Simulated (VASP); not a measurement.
Method: PBE GGA, VASP's PBE PAW potentials (set 64) (plane waves; VASP).

VASP input:

File KPOINTS:
```
Automatic mesh
0
Gamma
8 8 8
0 0 0
```

INCAR:
```
! general
SYSTEM  = SrO
PREC    = Accurate
ENCUT   = 400
LREAL   = F
LASPH   = T

! electronic loop
EDIFF   = 1E-6
NELM    = 100
ALGO    = Normal
LMAXMIX = 4

! smearing
ISMEAR  = 0
SIGMA   = 0.01

! functional
GGA     = PE

! ions
ISIF    = 2

! output
LWAVE   = F
LCHARG  = F
```

### POSCAR
```
SrO
1
    0.0000000000     2.5582060000     2.5582060000
    2.5582060000     0.0000000000     2.5582060000
    2.5582060000     2.5582060000     0.0000000000
Sr O
1 1
Direct
  0.5000000000   0.5000000000   0.5000000000
  0.0000000000   0.0000000000   0.0000000000
```

POTCAR, in this order: Sr_sv O (PBE.64 set). Program: vasp_std.

Output of the run:

OUTCAR:
```
 ion  position               nearest neighbor table
   1  0.500  0.500  0.500-   2 2.56   2 2.56   2 2.56   2 2.56   2 2.56   2 2.56
   2  0.000  0.000  0.000-   1 2.56   1 2.56   1 2.56   1 2.56   1 2.56   1 2.56
  LATTYP: Found a face centered cubic cell.
 ALAT       =     5.1164120000
 Subroutine PRICEL returns:
 Original cell was already a primitive cell.
 Subroutine GETGRP returns: Found 48 space group operations
The static configuration has the point symmetry O_h .
The dynamic configuration has the point symmetry O_h .
 Subroutine INISYM returns: Found 48 space group operations
 Subroutine IBZKPT returns following result:
 Found     29 irreducible k-points:

 Following reciprocal coordinates:
            Coordinates               Weight
  0.000000  0.000000  0.000000      1.000000
  0.125000  0.000000  0.000000      8.000000
  0.250000  0.000000  0.000000      8.000000
  0.375000  0.000000  0.000000      8.000000
  0.500000  0.000000  0.000000      4.000000
  0.125000  0.125000  0.000000      6.000000
  0.250000  0.125000  0.000000     24.000000
  0.375000  0.125000  0.000000     24.000000
  0.500000  0.125000  0.000000     24.000000
 -0.375000  0.125000  0.000000     24.000000
 -0.250000  0.125000  0.000000     24.000000
 -0.125000  0.125000  0.000000     12.000000
  0.250000  0.250000  0.000000      6.000000
  0.375000  0.250000  0.000000     24.000000
  0.500000  0.250000  0.000000     24.000000
 -0.375000  0.250000  0.000000     24.000000
 -0.250000  0.250000  0.000000     12.000000
  0.375000  0.375000  0.000000      6.000000
  0.500000  0.375000  0.000000     24.000000
 -0.375000  0.375000  0.000000     12.000000
  0.500000  0.500000  0.000000      3.000000
  0.375000  0.250000  0.125000     24.000000
  0.500000  0.250000  0.125000     48.000000
 -0.375000  0.250000  0.125000     24.000000
  0.500000  0.375000  0.125000     24.000000
 -0.375000  0.375000  0.125000     48.000000
 -0.250000  0.375000  0.125000     24.000000
 -0.375000  0.500000  0.125000     12.000000
 -0.250000  0.500000  0.250000      6.000000
   k-points           NKPTS =     29   k-points in BZ     NKDIM =     29   number of bands    NBANDS=     12
   number of dos      NEDOS =    301   number of ions     NIONS =      2
   total plane-waves  NPLWV =  13824
   dimension x,y,z NGX =    24 NGY =   24 NGZ =   24
   dimension x,y,z NGXF=    48 NGYF=   48 NGZF=   48
   ions per type =               1   1
   PREC   = accura    normal or accurate (medium, high low for compatibility)
   ISTART =      0    job   : 0-new  1-cont  2-samecut
   ICHARG =      2    charge: 1-file 2-atom 10-const
   ISPIN  =      1    spin polarized calculation?
   LNONCOLLINEAR =      F non collinear calculations
   LSORBIT =      F    spin-orbit coupling
   INIWAV =      1    electr: 0-lowe 1-rand  2-diag
   ENCUT  =  400.0 eV  29.40 Ry    5.42 a.u.   5.90  5.90  5.90*2*pi/ulx,y,z
   NELM   =    100;   NELMIN=  2; NELMDL= -5     # of ELM steps
   EDIFF  = 0.1E-05   stopping-criterion for ELM
   LREAL  =      F    real-space projection
   NLSPLINE    = F    spline interpolate recip. space projectors
   LMAXMIX     =    4 max onsite mixed and CHGCAR
   VOSKOWN=      0    Vosko Wilk Nusair interpolation
   EDIFFG = 0.1E-04   stopping-criterion for IOM
   NSW    =      0    number of steps for IOM
   NBLOCK =      1;   KBLOCK =      1    inner block; outer block
   IBRION =     -1    ionic relax: 0-MD 1-quasi-New 2-CG
   NFREE  =      0    steps in history (QN), initial steepest desc. (CG)
   ISIF   =      2    stress and relaxation
   ISYM   =      2    0-nonsym 1-usesym 2-fastsym
   TEIN   =    0.0    initial temperature
   TEBEG  =    0.0;   TEEND  =   0.0 temperature during run
   SMASS  =  -3.00    Nose mass-parameter (am)
...
```

File OSZICAR:
```
       N       E                     dE             d eps       ncg     rms          rms(c)
DAV:   1     0.534314025207E+02    0.53431E+02   -0.69594E+03   704   0.102E+03
DAV:   2    -0.114056747637E+02   -0.64837E+02   -0.59724E+02   964   0.213E+02
DAV:   3    -0.141792444545E+02   -0.27736E+01   -0.27618E+01  1060   0.403E+01
DAV:   4    -0.142130837167E+02   -0.33839E-01   -0.33832E-01   864   0.340E+00
DAV:   5    -0.142133266306E+02   -0.24291E-03   -0.24291E-03   940   0.277E-01    0.175E+01
DAV:   6    -0.121486517737E+02    0.20647E+01   -0.99284E+00   784   0.236E+01    0.207E+01
DAV:   7    -0.120531759913E+02    0.95476E-01   -0.52574E-01   884   0.629E+00    0.119E+01
DAV:   8    -0.120427719177E+02    0.10404E-01   -0.12640E-01   732   0.389E+00    0.819E-01
DAV:   9    -0.120434362348E+02   -0.66432E-03   -0.12878E-02   976   0.929E-01    0.203E-01
DAV:  10    -0.120441042223E+02   -0.66799E-03   -0.10139E-03   724   0.319E-01    0.486E-02
DAV:  11    -0.120442065695E+02   -0.10235E-03   -0.17176E-04   848   0.113E-01    0.405E-02
DAV:  12    -0.120442218799E+02   -0.15310E-04   -0.25113E-05   732   0.487E-02    0.233E-02
DAV:  13    -0.120442201317E+02    0.17482E-05   -0.36269E-06   872   0.215E-02    0.267E-03
DAV:  14    -0.120442199555E+02    0.17620E-06   -0.33782E-07   416   0.560E-03
   1 F= -.12044220E+02 E0= -.12044220E+02  d E =-.567586E-16
```

**OUTCAR**
```
------------------------ aborting loop because EDIFF is reached ----------------------------------------
  FORCE on cell =-STRESS in cart. coord.  units (eV):
  Direction    XX          YY          ZZ          XY          YZ          ZX
  --------------------------------------------------------------------------------------
  Total        0.3980500      0.3980500      0.3980500     -0.0000000      0.0000000     -0.0000000
  in kB       19.0463451     19.0463451     19.0463451     -0.0000000      0.0000000     -0.0000000
  external PRESSURE =      19.0463451 kB  Pullay stress =       0.0000000 kB
  volume of cell :       33.48
      direct lattice vectors                 reciprocal lattice vectors
     0.000000000  2.558206000  2.558206000    -0.195449467  0.195449467  0.195449467
     2.558206000  0.000000000  2.558206000     0.195449467 -0.195449467  0.195449467
     2.558206000  2.558206000  0.000000000     0.195449467  0.195449467 -0.195449467
  FREE ENERGIE OF THE ION-ELECTRON SYSTEM (eV)
  ---------------------------------------------------
  free  energy   TOTEN  =       -12.0442199555 eV

  energy  without entropy=      -12.0442199555  energy(sigma->0) =      -12.04421996
```
(Selected blocks of OUTCAR.)

At this cut-off the stress carries a Pulay error, which pulls relaxed volumes low.

The structure comes from a computed database's SrO entry; how it stands against other phases isn't given here. The cell was not relaxed at this level. The run is one of a series of settings (AEXX removed, HFRCUT removed, ISYM removed, LHFCALC removed, PRECFOCK removed against the base run), some of them coarse on purpose.
